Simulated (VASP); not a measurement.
# ScTa3 (Pm-3m) in VASP: relaxation of volume and atoms at fixed shape with r2SCAN

Aim: the relaxation of volume and atoms at fixed shape of ScTa3 with r2SCAN.

All numbers are computed with VASP 6.6.1; they aren't measurements. Logs are shortened: lines on timing, memory, paths and dates and some standing lists are left out, and cuts for length are marked.

## (1) The cell of the first run

Symmetry: Pm-3m, No. 221, cubic system. Conventional cell: a = 4.280 Å, b = 4.280 Å, c = 4.280 Å, α = 90.00°, β = 90.00°, γ = 90.00°. Ta (site symmetry 4/mmm) has 8 Ta at 3.03 Å and 4 Sc at 3.03 Å within 4.0 Å. Within 4.0 Å of Sc (site symmetry m-3m) lie 12 Ta at 3.03 Å.

## (2) Relaxation of volume and atoms at fixed shape, r2SCAN

The input, POSCAR:

```
ScTa3
1.0
    4.2800000000      0.0000000000      0.0000000000
    0.0000000000      4.2800000000      0.0000000000
    0.0000000000      0.0000000000      4.2800000000
Ta Sc
3 1
Direct
    0.0000000000      0.0000000000      0.0000000000
    0.0000000000      0.5000000000      0.5000000000
    0.5000000000      0.0000000000      0.5000000000
    0.5000000000      0.5000000000      0.0000000000
```

The input, INCAR.step1:

```
PREC     = Accurate       # precision mode
ENCUT    = 600            # plane-wave cutoff, eV
ISMEAR   = -1             # smearing method
SIGMA    = 0.1            # smearing width, eV
LREAL    = False          # projectors in reciprocal space
LASPH    = True           # aspherical terms in the spheres
NELM     = 60             # most SCF steps
GGA      = PE             # functional
ALGO     = Normal         # electronic algorithm
EDIFF    = 1E-4           # SCF threshold, eV
LWAVE    = True           # write WAVECAR
LCHARG   = False          # write CHGCAR
```

The input, INCAR.step2:

```
PREC     = Accurate       # precision mode
ENCUT    = 600            # plane-wave cutoff, eV
EDIFF    = 1E-6           # SCF threshold, eV
ISMEAR   = -1             # smearing method
SIGMA    = 0.1            # smearing width, eV
LREAL    = False          # projectors in reciprocal space
LASPH    = True           # aspherical terms in the spheres
NELM     = 60             # most SCF steps
ALGO     = Normal         # electronic algorithm
ISIF     = 8              # what is computed and relaxed
LWAVE    = False          # write WAVECAR
LCHARG   = False          # write CHGCAR
METAGGA  = R2SCAN         # meta-GGA
LMIXTAU  = True         
IBRION   = 2              # ionic algorithm
NSW      = 60             # ionic steps
EDIFFG   = -0.03          # ionic threshold
ISTART   = 1
```

The input, KPOINTS:

```
regular mesh
0
Gamma
  6 6 6
```

Potentials or basis: VASP PAW PBE potentials, release 64 (Ta_pv, Sc_sv).

Launch:

```bash
cat potpaw_PBE.64/Ta_pv/POTCAR potpaw_PBE.64/Sc_sv/POTCAR > POTCAR
cp INCAR.step1 INCAR
mpirun -np 1 vasp_std > vasp.out
cp INCAR.step2 INCAR
mpirun -np 1 vasp_std > vasp.out
```

OUTCAR:

```text
PREC = Accurate
   ENCUT = 600
   EDIFF = 1E-6
   ISMEAR = -1
   LREAL = False
   LASPH = True
   NELM = 60
   ISIF = 8
   METAGGA = R2SCAN
   IBRION = 2
   NSW = 60
   EDIFFG = -0.03
   ISTART = 1

 ion  position               nearest neighbor table
   1  0.000  0.000  0.000-   2 3.03   3 3.03   4 3.03   2 3.03   3 3.03   2 3.03   4 3.03   2 3.03
                             3 3.03   4 3.03   3 3.03   4 3.03
   2  0.000  0.500  0.500-   1 3.03   3 3.03   4 3.03   1 3.03   4 3.03   1 3.03   3 3.03   1 3.03
                             3 3.03   4 3.03   4 3.03   3 3.03
   3  0.500  0.000  0.500-   1 3.03   2 3.03   4 3.03   1 3.03   4 3.03   2 3.03   4 3.03   4 3.03
                             1 3.03   2 3.03   1 3.03   2 3.03
   4  0.500  0.500  0.000-   1 3.03   2 3.03   3 3.03   2 3.03   3 3.03   1 3.03   3 3.03   3 3.03
                             1 3.03   2 3.03   2 3.03   1 3.03

  LATTYP: Found a simple cubic cell.
 ALAT       =     4.2800000000

  Lattice vectors:

 A1 = (   4.2800000000,   0.0000000000,   0.0000000000)
 A2 = (   0.0000000000,   4.2800000000,   0.0000000000)
 A3 = (   0.0000000000,   0.0000000000,   4.2800000000)

Analysis of symmetry for initial positions (statically):
=====================================================================
 Subroutine PRICEL returns:
 Original cell was already a primitive cell.

 Routine SETGRP: Setting up the symmetry group for a
 simple cubic supercell.

 Subroutine GETGRP returns: Found 48 space group operations
 (whereof 16 operations were pure point group operations)
 out of a pool of 48 trial point group operations.

The static configuration has the point symmetry D_4h.
 The point group associated with its full space group is O_h .

Analysis of symmetry for dynamics (positions and initial velocities):
=====================================================================
 Subroutine PRICEL returns:
 Original cell was already a primitive cell.

 Routine SETGRP: Setting up the symmetry group for a
 simple cubic supercell.

 Subroutine GETGRP returns: Found 48 space group operations
 (whereof 16 operations were pure point group operations)
 out of a pool of 48 trial point group operations.

The dynamic configuration has the point symmetry D_4h.
 The point group associated with its full space group is O_h .

 Subroutine INISYM returns: Found 48 space group operations
 (whereof 16 operations are pure point group operations),
 and found     1 'primitive' translations

----------------------------------------------------------------------------------------
[... 83 lines left out ...]
   PREC   = accura    normal or accurate (medium, high low for compatibility)
   ISTART =      1    job   : 0-new  1-cont  2-samecut
   ICHARG =      0    charge: 1-file 2-atom 10-const
   ISPIN  =      1    spin polarized calculation?
   LNONCOLLINEAR =      F non collinear calculations
   LSORBIT =      F    spin-orbit coupling
   LASPH  =      T    aspherical Exc in radial PAW
   ENCUT  =  600.0 eV  44.10 Ry    6.64 a.u.   8.55  8.55  8.55*2*pi/ulx,y,z
   NELM   =     60;   NELMIN=  2; NELMDL=  0     # of ELM steps
   EDIFF  = 0.1E-05   stopping-criterion for ELM
   LREAL  =      F    real-space projection
   EDIFFG = -.3E-01   stopping-criterion for IOM
   NSW    =     60    number of steps for IOM
   IBRION =      2    ionic relax: 0-MD 1-quasi-New 2-CG
   NFREE  =      1    steps in history (QN), initial steepest desc. (CG)
   ISIF   =      8    stress and relaxation
   ISYM   =      2    0-nonsym 1-usesym 2-fastsym
   POTIM  = 0.5000    time-step for ionic-motion
   TEBEG  =    0.0;   TEEND  =   0.0 temperature during run
   PSTRESS=    0.0 pullay stress
   NELECT =      44.0000    total number of electrons
   NUPDOWN=      -1.0000    fix difference up-down
   EMIN   =  10.00;   EMAX   =-10.00  energy-range for DOS
   EFERMI =   0.00;   METHOD = LEGACY
   ISMEAR =    -1;   SIGMA  =   0.10  broadening in eV -4-tet -1-fermi 0-gaus
   EFERMI_NEDOS =   21; number of points for ismear=-14 and -15
   IALGO  =     38    algorithm
   IMIX   =      4    mixing-type and parameters
     AMIX     =   0.40;   BMIX     =  1.00
     AMIX_MAG =   1.60;   BMIX_MAG =  1.00
  volume/ion in A,a.u.               =      19.60       132.27
  Fermi-wavevector in a.u.,A,eV,Ry     =   1.350357  2.551805 24.809737  1.823464
  Thomas-Fermi vector in A             =   2.477868
   LORBIT       =      0    0 simple, 1 ext, 2 COOP (PROOUT), +10 PAW based schemes
   METAGGA = R2SCAN    functional components
   LHFCALC =     F    Hartree Fock is set to
   AEXX    =    0.0000 exact exchange contribution
   IVDW    =     0    specifies the selected vdW correction
   LEPSILON=     F    determine dielectric tensor
   LRPA    =     F    only Hartree local field effects (RPA)
 conjugate gradient relaxation of ions
 non-spin polarized calculation
  energy-cutoff  :      600.00
  volume of cell :       78.40
 maximum number of plane-waves:      2632
 NGX is ok and might be reduce to    36
   NGX = 17   NGY = 17   NGZ = 17

--------------------------------------- Ionic step        1  -------------------------------------------

 number of electron      43.9999996 magnetization

 Free energy of the ion-electron system (eV)
  ---------------------------------------------------
  ext. energy  EPLUGINS =         0.00000000
  ---------------------------------------------------
  free energy    TOTEN  =      -156.01915286 eV

  energy without entropy =     -155.86850039  energy(sigma->0) =     -155.94382663

------------------------ aborting loop because EDIFF is reached ----------------------------------------

  FORCE on cell =-STRESS in cart. coord.  units (eV):
  Direction    XX          YY          ZZ          XY          YZ          ZX
  --------------------------------------------------------------------------------------
  -------------------------------------------------------------------------------------
  Total       -0.9552053     -0.9552053     -0.9552053     -0.0000000      0.0000000     -0.0000000
  in kB      -19.5198289    -19.5198289    -19.5198289     -0.0000000      0.0000000     -0.0000000
  external PRESSURE =     -19.5198289 kB  Pullay stress =       0.0000000 kB
[... 63 lines left out ...]
--------------------------------------- Ionic step        3  -------------------------------------------

 number of electron      43.9999999 magnetization

 Free energy of the ion-electron system (eV)
  ---------------------------------------------------
  ext. energy  EPLUGINS =         0.00000000
  ---------------------------------------------------
  free energy    TOTEN  =      -156.02542999 eV

  energy without entropy =     -155.87606844  energy(sigma->0) =     -155.95074921

 E-fermi :   5.1371     XC(G=0): -12.9458

 val. band max:        5.1056810764   @ k =   0.5000   0.5000   0.1667
 cond. band min:       5.2335463535   @ k =   0.3333   0.3333   0.3333
 fundamental gap:      0.1278652771
 Fermi energy:         5.1370695525

 k-point     1 :       0.0000    0.0000    0.0000
  band No.  band energies     occupation
      1     -45.5839      2.00000
      2     -30.4947      2.00000
      3     -30.4947      2.00000
      4     -30.4947      2.00000
      5     -30.1009      2.00000
      6     -30.1009      2.00000
[... 600 lines left out ...]
  FREE ENERGIE OF THE ION-ELECTRON SYSTEM (eV)
  ---------------------------------------------------
  free  energy   TOTEN  =      -156.0254299947 eV

  energy  without entropy=     -155.8760684351  energy(sigma->0) =     -155.95074921

 reached required accuracy - stopping structural energy minimisation
```

It took 7 min on 1 thread of Intel Xeon Platinum 8559C (Emerald Rapids), shared host; peak memory 0.26 GiB.

Results:

```
Free energy                           : -156.0254 eV
Relaxed volume                        : 19.35 Å³/atom
Relaxed cell                          : a = 4.261 Å, b = 4.261 Å, c = 4.261 Å, α = 90.00°, β = 90.00°, γ = 90.00°
Space group after relaxing (to 0.1 Å) : Pm-3m (No. 221)
Energy gained by relaxing             : 1.6 meV/atom
Ionic steps                           : 3
Pressure after relaxing               : 0.0 GPa
Band gap on the k mesh                : zero (bands 22 and 23 overlap by 1.80 eV)
```

The path:
| step | energy change (eV) | largest force (eV/Å) | pressure (GPa) | volume (Å³) |
| --- | --- | --- | --- | --- |
| 1 | 0.0000 | 0.0000 | -1.95 | 78.40 |
| 2 | 0.0113 | 0.0000 | 3.46 | 75.72 |
| 3 | -0.0063 | 0.0000 | 0.00 | 77.39 |

Final structure:
```xyz
4
Lattice="4.2615 0.0000 0.0000 0.0000 4.2615 0.0000 0.0000 0.0000 4.2615" Properties=species:S:1:pos:R:3 pbc="T T T"
Ta    0.0000    0.0000    0.0000
Ta    0.0000    2.1307    2.1307
Ta    2.1307    0.0000    2.1307
Sc    2.1307    2.1307    0.0000
```

Caveat: the PAW data sets were made with another functional, which shifts forces and pressure a little; spin-orbit coupling is left out, which moves the levels of the heavy elements.

The gap in the log of VASP goes by the Fermi energy; the results here count the filled bands.